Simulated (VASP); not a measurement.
Data:

```yaml
crystal:
  lattice:
    - [0.00000, 3.25890, 3.25890]
    - [3.25890, 0.00000, 3.25890]
    - [3.25890, 3.25890, 0.00000]
  atoms:
    - { symbol: Mg, position: [0.25000, 0.25000, 0.25000] }
    - { symbol: Mg, position: [0.75000, 0.75000, 0.75000] }
    - { symbol: Ge, position: [0.00000, 0.00000, 0.00000] }
```

Computed with PBE GGA, VASP's PBE PAW potentials (set 64) (plane waves; VASP). Run with 400 eV cut-off, 3×3×3 Γ-centred mesh, Gaussian smearing of 0.050 eV, potentials Mg Ge_d.

Give the stress tensor in GPa (positive for a compressed cell).

```
-2.60   0.00   0.00
 0.00  -2.60   0.00
 0.00   0.00  -2.60
```
The pressure is its mean diagonal, -2.60 GPa.

The compound is Mg2Ge in the antifluorite structure. The cell was not relaxed at this level. The k-mesh is coarse (spacing up to 0.56 per Å, 2π included), so the numbers may not be converged in it. The run is one of a series of settings (KPOINTS 3×3×3 Γ-centred mesh against the base run), some of them coarse on purpose.
